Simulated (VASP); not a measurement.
OSZICAR of a VASP run on LiCl (rock salt):

OSZICAR:
```
       N       E                     dE             d eps       ncg     rms          rms(c)
DAV:   1     0.467771693607E+02    0.46777E+02   -0.54359E+03   846   0.123E+03
DAV:   2    -0.590893770086E+01   -0.52686E+02   -0.50397E+02  1167   0.181E+02
DAV:   3    -0.751405569903E+01   -0.16051E+01   -0.16029E+01  1044   0.373E+01
DAV:   4    -0.754638498806E+01   -0.32329E-01   -0.32290E-01  1321   0.469E+00
DAV:   5    -0.754654442599E+01   -0.15944E-03   -0.15943E-03  1118   0.366E-01    0.409E+00
DAV:   6    -0.748088793726E+01    0.65656E-01   -0.11830E-01   979   0.206E+00    0.276E+00
DAV:   7    -0.747240671307E+01    0.84812E-02   -0.56223E-02  1294   0.144E+00    0.113E+00
DAV:   8    -0.747235174362E+01    0.54969E-04   -0.45400E-03  1037   0.566E-01    0.131E-01
DAV:   9    -0.747233126855E+01    0.20475E-04   -0.15094E-04  1181   0.913E-02    0.487E-02
DAV:  10    -0.747233147299E+01   -0.20444E-06   -0.11955E-05  1204   0.308E-02    0.593E-03
DAV:  11    -0.747233142741E+01    0.45579E-07   -0.93823E-07   674   0.975E-03
   1 F= -.34263720E+01 E0= -.34263720E+01  d E =-.342637E+01
```

**Question.** Which electronic solver shows in the log?

**Answer.** It is blocked Davidson (ALGO = Normal, or the opening steps of other solvers). The INCAR had ALGO = Normal.

**Question.** Can the final energy be trusted as converged?

**Answer.** The run converged. It stopped with EDIFF = 1E-6, NELM = 100, NSW = 40 and EDIFFG = -0.02 after 1 ionic step (LDA (Ceperley-Alder, Perdew-Zunger), plane waves, VASP's LDA PAW potentials (set 64)).

The compound is LiCl in the rock salt structure. This run relaxes it under an external pressure of 30 GPa (PSTRESS = 300), so F and E0 in the last line are enthalpies, with the pV term included. The energy itself is that of the last DAV line.
